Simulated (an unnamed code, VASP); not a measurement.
**Ag5PS3Cl2 (a cell with a defect): VASP beside the unnamed code**

Contents of INCAR:

```
SYSTEM = Ag5PS3Cl2
PREC = Accurate
ENCUT = 520
EDIFF = 1E-6
ISMEAR = 0
SIGMA = 0.05
LREAL = .FALSE.
LASPH = .TRUE.
NELM = 80
ALGO = Fast
ISIF = 2
LWAVE = .FALSE.
LCHARG = .TRUE.
GGA = PE
LELF = .TRUE.
LVHAR = .TRUE.
NBANDS = 57
```

The input KPOINTS:

```
Automatic mesh
0
G
  3 3 3
  0 0 0
```

Contents of POSCAR:

```
Ag5PS3Cl2
1.0
   -7.5616300000     -0.0720230000      0.0149370000
   -0.0126170000     -0.0012130000      6.3652760000
    0.0478520000      5.6614480000      3.1815580000
Cl Ag S P
2 5 3 1
Direct
    0.4900380000      0.3081140000      0.6102790000
    0.4771710000      0.9573580000      0.3529040000
    0.7773190000      0.6839660000      0.4000200000
    0.2207740000      0.0554070000      0.6260800000
    0.2120360000      0.7083280000      0.3799990000
    0.7918370000      0.0773410000      0.6043900000
    0.5198820000      0.3732330000      0.0144070000
    0.9892140000      0.1178540000      0.2996330000
    0.8162060000      0.6682570000      0.9654800000
    0.2345940000      0.6394120000      0.0268950000
    0.9955830000      0.4512220000      0.0097270000
```

Input for the unnamed code:

```yaml
crystal:
  lattice:
    - [-7.56163, -0.072023, 0.014937]
    - [-0.012617, -0.001213, 6.365276]
    - [0.047852, 5.661448, 3.181558]
  atoms:
    - { symbol: Cl, position: [0.490038, 0.308114, 0.610279] }
    - { symbol: Cl, position: [0.477171, 0.957358, 0.352904] }
    - { symbol: Ag, position: [0.777319, 0.683966, 0.40002] }
    - { symbol: Ag, position: [0.220774, 0.055407, 0.62608] }
    - { symbol: Ag, position: [0.212036, 0.708328, 0.379999] }
    - { symbol: Ag, position: [0.791837, 0.077341, 0.60439] }
    - { symbol: S, position: [0.989214, 0.117854, 0.299633] }
    - { symbol: Ag, position: [0.519882, 0.373233, 0.014407] }
    - { symbol: S, position: [0.816206, 0.668257, 0.96548] }
    - { symbol: S, position: [0.234594, 0.639412, 0.026895] }
    - { symbol: P, position: [0.995583, 0.451222, 0.009727] }
hamiltonian:
  xc: pbe
  pseudopotentials: { kind: paw }
basis:
  ecutwfc: 420
kpoints:
  mp_grid: { grid: [3, 3, 3] }
scf:
  occupations: { method: gaussian, width: 0.05 }
  lower_state_search: "off"
  algorithm: density_mixing
  max_iter: 30
  mixing: { algorithm: broyden, ndim: 16, beta: 1.0, preconditioner: none }
output:
  forces: true
  stress: true
```

Alike in both runs: task single point; functional PBE; k mesh 3 × 3 × 3; occupations gaussian, width 0.05 eV; no spin polarisation.

```csv
,VASP,unnamed code
version,VASP 6.6.1,unnamed code
potentials or method,"VASP PAW PBE potentials, release 64 (Cl, Ag, S, P)","PAW, plane waves, scalar-relativistic"
plane-wave cutoff (eV),520,420
valence electrons in the cell,92,132
```

VASP gave:

* pressure (GPa): 0.8
* largest component of the traceless stress (GPa): 2.83
* rms of the force components (eV/Å): 1.546

**Question.** What did the unnamed code give for the same quantities?

**Answer.** Pressure (GPa): 1.0; largest component of the traceless stress (GPa): 2.91; rms of the force components (eV/Å): 1.593.

The functional is the same, so the differences come from potentials, cutoffs and numerics. The two sets of potentials don't hold the same shells in valence.
